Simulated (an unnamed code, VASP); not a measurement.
# Cross-check of CdF2 between VASP and the unnamed code, part 2 of 3

Aim: how closely do two programs agree when they are given the same cell, functional and k mesh? The cell is generated by rule, not measured, and may not be a known phase. The cell is taken from a series of runs on this material, whose earlier steps may have relaxed, scaled, displaced or heated it; both programs get it as it stands.

VASP 6.6.1 and the unnamed code.

So far: The starting structure; the unnamed code: zone-centre phonons, LDA.

## Step 3: VASP: zone-centre phonons, LDA

Level of this step: LDA; plane waves and PAW (Cd, F); invented cell (VASP).

The same cell, functional (in two slightly different forms) and mesh now go to VASP, with its own data sets.

Lines of VASP's logs that name or quote its potential files are left out.

Input file INCAR:

```
SYSTEM = CdF2
PREC = Accurate
ENCUT = 600
EDIFF = 1E-08
NELM = 120
ISMEAR = 0
SIGMA = 0.01
LREAL = .FALSE.
ALGO = Normal
GGA = CA
NBANDS = 19
LORBIT = 11
LWAVE = .FALSE.
LCHARG = .FALSE.
ISIF = 2
IBRION = 8
LEPSILON = .TRUE.
LASPH = .TRUE.
GGA_COMPAT = .FALSE.
EFERMI = MIDGAP
KPAR = 2
```

Input file POSCAR:

```
CdF2
1.0
    3.4541893859      0.0000000000      0.0000000000
   -1.7270946929      2.9914157577      0.0000000000
    0.0000000000      0.0000000000      3.9035812096
Cd F
1 2
Direct
    0.0000000000      0.0000000000      0.0000000000
    0.3333333333      0.6666666667      0.2467416780
    0.6666666667      0.3333333333      0.7532583220
```

Input file KPOINTS:

```
Automatic mesh
0
Gamma
9 9 8
0 0 0
```

PAW data sets: Cd and F (LDA family, release 64).

On the command line:

```sh
$ mpirun -np 2 vasp_std
```

Output:

```text
[banner, memory and clock lines left out]
running    2 mpi-ranks, on    1 nodes
 distrk:  each k-point on    1 cores,    2 groups
 distr:  one band on    1 cores,    1 groups

 POSCAR found type information on POSCAR CdF
 POSCAR found :  2 types and       3 ions
 LDA part: xc-table for (Slater(with rela. corr.)+CA(PZ))
 , standard interpolation
 POSCAR, INCAR and KPOINTS ok, starting setup
 FFT: planning ... GRIDC
 FFT: planning ... GRID_SOFT
 FFT: planning ... GRID
 WAVECAR not read
 entering main loop
       N       E                     dE             d eps       ncg     rms          rms(c)
DAV:   1     0.216465302177E+03    0.21647E+03   -0.16751E+04  3134   0.154E+03
DAV:   2    -0.379585716103E+01   -0.22026E+03   -0.21262E+03  3312   0.378E+02
DAV:   3    -0.139012014796E+02   -0.10105E+02   -0.10073E+02  3487   0.887E+01
DAV:   4    -0.139526386222E+02   -0.51437E-01   -0.51432E-01  3285   0.650E+00
DAV:   5    -0.139528276193E+02   -0.18900E-03   -0.18900E-03  3393   0.365E-01    0.115E+01
DAV:   6    -0.123659843315E+02    0.15868E+01   -0.40666E+00  4271   0.385E+01    0.879E+00
DAV:   7    -0.123638274143E+02    0.21569E-02   -0.72632E-01  3129   0.852E+00    0.504E+00
DAV:   8    -0.123324179352E+02    0.31409E-01   -0.16877E-01  3201   0.386E+00    0.738E-01
DAV:   9    -0.123226592120E+02    0.97587E-02   -0.37082E-02  4339   0.247E+00    0.108E-01
DAV:  10    -0.123229519453E+02   -0.29273E-03   -0.32036E-03  3153   0.614E-01    0.815E-02
DAV:  11    -0.123229787919E+02   -0.26847E-04   -0.12709E-04  3378   0.166E-01    0.397E-02
DAV:  12    -0.123229711252E+02    0.76666E-05   -0.44497E-05  3246   0.678E-02    0.223E-02
DAV:  13    -0.123229711057E+02    0.19535E-07   -0.24300E-06  3231   0.207E-02    0.496E-03
DAV:  14    -0.123229711088E+02   -0.31041E-08   -0.18983E-07  3319   0.398E-03    0.267E-03
DAV:  15    -0.123229711056E+02    0.31696E-08   -0.72468E-08  3207   0.269E-03
   1 F= -.12322971E+02 E0= -.12322971E+02  d E =0.000000E+00
 Linear response reoptimize wavefunctions to high precision
DAV:   1    -0.123229711002E+02    0.54811E-08   -0.17340E-08  3165   0.124E-03
DAV:   2    -0.123229711002E+02   -0.37289E-10   -0.46998E-10  1620   0.210E-04
 Linear response G [H, r] |phi>, progress :
  Direction:   1
       N       E                     dE             d eps       ncg     rms
RMM:   1    -0.106105176418E+03   -0.10611E+03    0.78238E+01  6389   0.894E+01
RMM:   2    -0.104361971853E+03    0.17432E+01   -0.43782E+00  4829   0.187E+01
RMM:   3    -0.104367542664E+03   -0.55708E-02   -0.16822E-02  5189   0.105E+00
RMM:   4    -0.104367587243E+03   -0.44579E-04   -0.10590E-04  5372   0.745E-02
RMM:   5    -0.104367588519E+03   -0.12757E-05   -0.16081E-06  5517   0.756E-03
RMM:   6    -0.104367588560E+03   -0.41056E-07   -0.48927E-07  5357   0.915E-04
RMM:   7    -0.104367588526E+03    0.33773E-07   -0.17847E-07  3491   0.298E-04
RMM:   8    -0.104367588561E+03   -0.34632E-07   -0.65932E-07  2630   0.254E-04
RMM:   9    -0.104367588566E+03   -0.49123E-08   -0.63885E-07  2562   0.252E-04
RMM:  10    -0.104367588565E+03    0.27796E-09   -0.89482E-08  2516   0.252E-04
 Linear response G [H, r] |phi>, progress :
  Direction:   2
       N       E                     dE             d eps       ncg     rms
RMM:   1    -0.104379091622E+03   -0.10438E+03    0.93430E+01  6431   0.897E+01
RMM:   2    -0.103351137481E+03    0.10280E+01   -0.43636E+00  4853   0.186E+01
RMM:   3    -0.103357943819E+03   -0.68063E-02   -0.17103E-02  5153   0.103E+00
RMM:   4    -0.103357985435E+03   -0.41616E-04   -0.11058E-04  5365   0.757E-02
RMM:   5    -0.103357985687E+03   -0.25263E-06   -0.71602E-07  5507   0.768E-03
RMM:   6    -0.103357985563E+03    0.12448E-06    0.19808E-06  5374   0.953E-04
RMM:   7    -0.103357985568E+03   -0.55704E-08    0.18360E-06  3503   0.317E-04
RMM:   8    -0.103357985592E+03   -0.23705E-07    0.17095E-06  2644   0.270E-04
RMM:   9    -0.103357985595E+03   -0.33756E-08    0.18570E-06  2565   0.269E-04
RMM:  10    -0.103357985596E+03   -0.10121E-08    0.17550E-06  2493   0.269E-04
RMM:  11    -0.103357985609E+03   -0.12878E-07    0.19154E-06  2442   0.269E-04
 Linear response G [H, r] |phi>, progress :
  Direction:   3
       N       E                     dE             d eps       ncg     rms
RMM:   1    -0.105738979008E+03   -0.10574E+03    0.45117E+01  5651   0.868E+01
RMM:   2    -0.104600812556E+03    0.11382E+01   -0.33674E+00  4857   0.166E+01
RMM:   3    -0.104604660577E+03   -0.38480E-02   -0.12755E-02  5154   0.901E-01
RMM:   4    -0.104604695946E+03   -0.35369E-04   -0.79574E-05  5365   0.659E-02
RMM:   5    -0.104604696125E+03   -0.17909E-06   -0.57981E-07  5434   0.589E-03
RMM:   6    -0.104604696127E+03   -0.17375E-08    0.11651E-07  5273   0.839E-04
RMM:   7    -0.104604696127E+03   -0.27501E-09   -0.20745E-08  3275   0.348E-04
 Linear response to external field (no local field effect), progress :
  Direction:   1
[...]
RMM:   4    -0.195243443912E+00   -0.19017E-06   -0.15383E-07  5003   0.219E-03
RMM:   5    -0.195243445116E+00   -0.12038E-08   -0.17571E-09  4261   0.217E-04
 change of polarisation eV/A/(eV/A) component  3 :    -0.018    -0.033     0.390
 dielectric tensor                  component  3 :    -0.079    -0.147     2.752
 Linear response to external field, progress :
  Direction:   1
[...]
RMM:   5    -0.173852684504E+00   -0.31392E-02   -0.42724E-03  4937   0.443E-01    0.653E-02
RMM:   6    -0.174764411081E+00   -0.91173E-03   -0.12394E-04  5031   0.788E-02    0.149E-02
RMM:   7    -0.175015678104E+00   -0.25127E-03   -0.16799E-05  4931   0.289E-02    0.386E-03
RMM:   8    -0.175020059565E+00   -0.43815E-05   -0.10556E-06  5132   0.515E-03    0.925E-04
RMM:   9    -0.175024576828E+00   -0.45173E-05   -0.13819E-08  5152   0.127E-03    0.185E-04
RMM:  10    -0.175024941779E+00   -0.36495E-06   -0.32076E-08  4623   0.262E-04    0.381E-05
RMM:  11    -0.175024791203E+00    0.15058E-06   -0.13280E-07  2496   0.574E-05    0.172E-05
RMM:  12    -0.175024710774E+00    0.80430E-07   -0.10986E-07  3184   0.713E-05    0.881E-06
 change of polarisation eV/A/(eV/A) component  3 :    -0.016    -0.033     0.331
 dielectric tensor                  component  3 :    -0.073    -0.149     2.483
 Linear response DOF=           4
 Linear response progress:
  Degree of freedom:   1/  4
       N       E                     dE             d eps       ncg     rms          rms(c)
RMM:   1    -0.436723928104E+00   -0.43672E+00   -0.22222E-01 11506   0.329E+00
RMM:   2    -0.431428837533E+00    0.52951E-02   -0.84790E-03 10870   0.638E-01    0.139E-01
RMM:   3    -0.430601815381E+00    0.82702E-03   -0.28063E-04 11536   0.108E-01    0.685E-02
RMM:   4    -0.429968858838E+00    0.63296E-03   -0.11600E-04 12059   0.739E-02    0.141E-02
RMM:   5    -0.429866333652E+00    0.10253E-03   -0.30308E-06 11838   0.129E-02    0.495E-03
RMM:   6    -0.429886867624E+00   -0.20534E-04   -0.39983E-07 11711   0.436E-03    0.559E-04
RMM:   7    -0.429891327807E+00   -0.44602E-05   -0.95003E-09 12383   0.570E-04    0.165E-04
RMM:   8    -0.429891536555E+00   -0.20875E-06   -0.83661E-09 12181   0.201E-04    0.335E-05
RMM:   9    -0.429891266832E+00    0.26972E-06   -0.15426E-08 12272   0.787E-05    0.100E-05
RMM:  10    -0.429891259077E+00    0.77556E-08   -0.18103E-08 11887   0.239E-05    0.383E-06
 first order change of Fermi-energy   0.44614E-04
 force on displaced ion       1 direction 1 :  -9.877   0.000   0.000
 Born effective charge ion    1 direction 1 :   2.530   0.000   0.000
 Linear response progress:
  Degree of freedom:   2/  4
       N       E                     dE             d eps       ncg     rms          rms(c)
RMM:   1    -0.443062855140E+00   -0.44306E+00   -0.22540E-01  5323   0.326E+00
RMM:   2    -0.438935952500E+00    0.41269E-02   -0.47785E-03  4652   0.539E-01    0.119E-01
RMM:   3    -0.437890594962E+00    0.10454E-02   -0.25159E-04  5096   0.112E-01    0.685E-02
RMM:   4    -0.437246160541E+00    0.64443E-03   -0.10004E-04  5188   0.823E-02    0.284E-02
RMM:   5    -0.436803537113E+00    0.44262E-03   -0.28324E-05  5178   0.391E-02    0.866E-03
RMM:   6    -0.436784807840E+00    0.18729E-04   -0.14083E-06  4929   0.808E-03    0.194E-03
RMM:   7    -0.436802747264E+00   -0.17939E-04   -0.13838E-07  5284   0.288E-03    0.958E-04
RMM:   8    -0.436801710856E+00    0.10364E-05    0.73717E-09  5323   0.905E-04    0.906E-05
RMM:   9    -0.436801168976E+00    0.54188E-06   -0.15087E-09  5458   0.973E-05    0.258E-05
RMM:  10    -0.436801105923E+00    0.63054E-07    0.70933E-10  5443   0.536E-05    0.523E-06
RMM:  11    -0.436801121391E+00   -0.15469E-07    0.53528E-10  4966   0.209E-05    0.544E-07
RMM:  12    -0.436801125542E+00   -0.41508E-08   -0.40740E-10  2713   0.168E-05    0.160E-07
 first order change of Fermi-energy  -0.10714E-03
 force on displaced ion       1 direction 3 :   0.000   0.000  -5.335
 Born effective charge ion    1 direction 3 :   0.000  -0.000   1.748
 Linear response progress:
  Degree of freedom:   3/  4
       N       E                     dE             d eps       ncg     rms          rms(c)
RMM:   1    -0.522358080424E+00   -0.52236E+00    0.69516E-01 24031   0.485E+00
RMM:   2    -0.520552805550E+00    0.18053E-02   -0.42670E-03 18385   0.649E-01    0.181E-01
RMM:   3    -0.521566118707E+00   -0.10133E-02   -0.24941E-04 17114   0.124E-01    0.102E-01
RMM:   4    -0.522824289287E+00   -0.12582E-02   -0.15685E-04 17359   0.865E-02    0.120E-02
RMM:   5    -0.522810510686E+00    0.13779E-04   -0.30996E-06 19920   0.142E-02    0.282E-03
RMM:   6    -0.522775838784E+00    0.34672E-04   -0.78308E-08 17935   0.248E-03    0.906E-04
RMM:   7    -0.522775882722E+00   -0.43938E-07   -0.56087E-09 20886   0.669E-04    0.646E-05
RMM:   8    -0.522776951474E+00   -0.10688E-05    0.19558E-11 18484   0.133E-04    0.352E-05
RMM:   9    -0.522776412009E+00    0.53947E-06   -0.76803E-09 18606   0.470E-05    0.593E-06
RMM:  10    -0.522776369562E+00    0.42446E-07    0.15938E-09 20743   0.198E-05    0.214E-06
RMM:  11    -0.522776376031E+00   -0.64685E-08   -0.92266E-10 16544   0.142E-05    0.500E-07
 first order change of Fermi-energy  -0.30117E+00
 force on displaced ion       2 direction 1 :  -5.365   0.000  -0.000
 Born effective charge ion    2 direction 1 :  -1.265   0.000  -0.000
 Linear response progress:
  Degree of freedom:   4/  4
       N       E                     dE             d eps       ncg     rms          rms(c)
RMM:   1    -0.533878525626E+00   -0.53388E+00    0.59982E-01  5729   0.471E+00
RMM:   2    -0.529587285521E+00    0.42912E-02   -0.46965E-03  4640   0.660E-01    0.209E-01
RMM:   3    -0.530476220543E+00   -0.88894E-03   -0.34449E-04  4704   0.141E-01    0.116E-01
RMM:   4    -0.531439309694E+00   -0.96309E-03   -0.11173E-04  4270   0.733E-02    0.218E-02
RMM:   5    -0.531639265047E+00   -0.19996E-03   -0.91230E-06  5026   0.253E-02    0.677E-03
RMM:   6    -0.531645000535E+00   -0.57355E-05   -0.58934E-07  4551   0.523E-03    0.234E-03
RMM:   7    -0.531624953085E+00    0.20047E-04    0.67852E-10  5105   0.221E-03    0.712E-04
RMM:   8    -0.531617234411E+00    0.77187E-05   -0.41339E-08  4522   0.748E-04    0.198E-04
RMM:   9    -0.531616133257E+00    0.11012E-05    0.12177E-08  5206   0.210E-04    0.648E-05
RMM:  10    -0.531616539678E+00   -0.40642E-06    0.66412E-09  4809   0.873E-05    0.158E-05
RMM:  11    -0.531616516381E+00    0.23297E-07    0.35857E-10  5087   0.273E-05    0.360E-06
RMM:  12    -0.531616527794E+00   -0.11413E-07    0.56420E-10  4740   0.199E-05    0.601E-07
RMM:  13    -0.531616528313E+00   -0.51881E-09    0.12988E-09  2692   0.156E-05    0.250E-07
 first order change of Fermi-energy  -0.98387E+00
 force on displaced ion       2 direction 3 :  -0.000  -0.000  -4.999
 Born effective charge ion    2 direction 3 :   0.000  -0.000  -0.874
 Born effective charges drift removed
 Linear response finished
```

[end of part 2 of 3]

[Lines on the potential files, build, host, timing and source positions are cut from VASP's logs without a mark.]

[Logs are printed without paths, hosts, clocks, repeated set-up lines and the standing remarks that a program may print on its own settings, such as how far it seeks lower states.]

[Hosts, paths, dates, database ids (printed as entryN), source tags and the programs' standing remarks are cut or masked in the printed files.]

[VASP runs that did not converge can be left out without a line of their own.]
